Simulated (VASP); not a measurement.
A convergence study with VASP on AlN (zinc blende): a few settings are varied, all else stays as given below, so the limit is that of these other settings. The cell's lengths are 1 % over those of the tabulated start and one atom is moved, so it is off equilibrium.

```
CELL_PARAMETERS angstrom
      0.00000     2.21190     2.21190
      2.21190     0.00000     2.21190
      2.21190     2.21190     0.00000
ATOMIC_POSITIONS crystal
  Al 0.00000 0.00000 0.00000
  N  0.23630 0.26370 0.26370
```

The numbers are results of PBE GGA, VASP's PBE PAW potentials (set 64) (plane waves; VASP 6.6.1), not measurements. The last row used: 900 eV cut-off, 8×8×8 Γ-centred mesh, Gaussian smearing of 0.050 eV, potentials Al N_h.

Gaps are read on the run's mesh, which can miss a band edge. Energies of different potentials or hybrids have different zeros.

| setting | E (eV/atom) | pressure (GPa) | gap on the mesh (eV) | plane waves |
|---|---|---|---|---|
| ENCUT = 300, POTCAR Al N | -7.3994 | -22.18 | 3.118 | 266 |
| ENCUT = 400, POTCAR Al N | -7.4101 | -5.88 | 3.145 | 411 |
| ENCUT = 520, POTCAR Al N | -7.4102 | -2.50 | 3.140 | 604 |
| ENCUT = 700, POTCAR Al N | -7.4125 | -2.62 | 3.141 | 941 |
| ENCUT = 900, POTCAR Al N | -7.4132 | -2.39 | 3.141 | 1363 |
| ENCUT = 300, POTCAR Al_GW N | -7.4177 | -22.28 | 3.119 | 266 |
| ENCUT = 400, POTCAR Al_GW N | -7.4203 | -6.12 | 3.141 | 411 |
| ENCUT = 520, POTCAR Al_GW N | -7.4201 | -2.77 | 3.137 | 604 |
| ENCUT = 700, POTCAR Al_GW N | -7.4225 | -2.88 | 3.138 | 941 |
| ENCUT = 900, POTCAR Al_GW N | -7.4233 | -2.65 | 3.138 | 1363 |
| ENCUT = 300, POTCAR Al_sv_GW N | ___ | ___ | 3.119 | 266 |
| ENCUT = 400, POTCAR Al_sv_GW N | -7.3515 | -19.06 | 3.140 | 411 |
| ENCUT = 700, POTCAR Al_sv_GW N | -7.4116 | -2.96 | 3.127 | 941 |
| ENCUT = 900, POTCAR Al_sv_GW N | -7.4127 | -2.23 | 3.127 | 1363 |
| ENCUT = 300, POTCAR Al N_s | -7.4069 | -3.37 | 3.147 | 266 |
| ENCUT = 400, POTCAR Al N_s | -7.4105 | -2.59 | 3.146 | 411 |
| ENCUT = 520, POTCAR Al N_s | -7.4140 | -2.52 | 3.147 | 604 |
| ENCUT = 700, POTCAR Al N_s | -7.4145 | -2.42 | 3.147 | 941 |
| ENCUT = 900, POTCAR Al N_s | -7.4147 | -2.41 | 3.147 | 1363 |
| ENCUT = 300, POTCAR Al N_h | -6.9553 | -80.16 | 2.531 | 266 |
| ENCUT = 400, POTCAR Al N_h | -7.1005 | -54.87 | 2.943 | 411 |
| ENCUT = 520, POTCAR Al N_h | -7.3243 | -25.83 | 3.052 | 604 |
| ENCUT = 700, POTCAR Al N_h | -7.4050 | -6.89 | 3.142 | 941 |
| ENCUT = 900, POTCAR Al N_h | ___ | ___ | 3.141 | 1363 |

Task: Fill in the missing entries.

Result: 
- ENCUT = 900, POTCAR Al N_h, E (eV/atom): -7.4136
- ENCUT = 900, POTCAR Al N_h, pressure (GPa): -2.67
- ENCUT = 300, POTCAR Al_sv_GW N, E (eV/atom): -7.4802
- ENCUT = 300, POTCAR Al_sv_GW N, pressure (GPa): -48.69

Left out are rungs that failed or repeat a setting and relaxations that didn't move; long series are thinned to 24 rows.

The compound is AlN in the zinc blende structure, a metastable form; wurtzite is the usual one. The cell was not relaxed at this level, it is distorted from the ideal structure.
